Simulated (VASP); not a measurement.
All values below come from PBE GGA with D3 dispersion (Becke-Johnson damping), VASP's PBE PAW potentials (set 64) (plane waves; VASP).

A VASP calculation is set up with these files.

**INCAR**
```
SYSTEM = HfN
PREC = Accurate
ENCUT = 520
EDIFF = 1E-7
NELM = 100
ALGO = Normal
LREAL = .FALSE.
LASPH = .TRUE.
ISMEAR = 0
SIGMA = 0.05
GGA = PE
IVDW = 12
LMAXMIX = 6
LWAVE = .FALSE.
LCHARG = .FALSE.
LORBIT = 11
ICHARG = 11
```

**KPOINTS**
```
k-points along high-symmetry lines
15
Line-mode
Reciprocal
  0.000000   0.000000   0.000000 ! GAMMA
  0.500000   0.000000   0.500000 ! X

  0.500000   0.000000   0.500000 ! X
  0.625000   0.250000   0.625000 ! U

  0.375000   0.375000   0.750000 ! K
  0.000000   0.000000   0.000000 ! GAMMA

  0.000000   0.000000   0.000000 ! GAMMA
  0.500000   0.500000   0.500000 ! L

  0.500000   0.500000   0.500000 ! L
  0.500000   0.250000   0.750000 ! W

  0.500000   0.250000   0.750000 ! W
  0.500000   0.000000   0.500000 ! X
```

**POSCAR**
```
HfN
1
   -0.0000000000     2.2519210947     2.2519210947
    2.2519210947     0.0000000000     2.2519210947
    2.2519210947     2.2519210947    -0.0000000000
Hf N
1 1
Direct
  0.0000000000   0.0000000000   0.0000000000
  0.5000000000   0.5000000000   0.5000000000
```

POTCAR, in this order: Hf_pv N (PBE.64 set). Program: vasp_std. Read from the step before: CHGCAR.

Problem. What will the output report for the number of irreducible k-points (NKPTS), largest plane-wave count, number of space-group operations, FFT grid (NGX, NGY, NGZ)?

Solution. 
- number of irreducible k-points (NKPTS): 90
- largest plane-wave count: 636
- number of space-group operations: 48
- FFT grid (NGX, NGY, NGZ): 24 × 24 × 24

The compound is HfN in the rock salt structure. It was relaxed first. The electron count is odd and the run is not spin-polarised, which forces a metal.
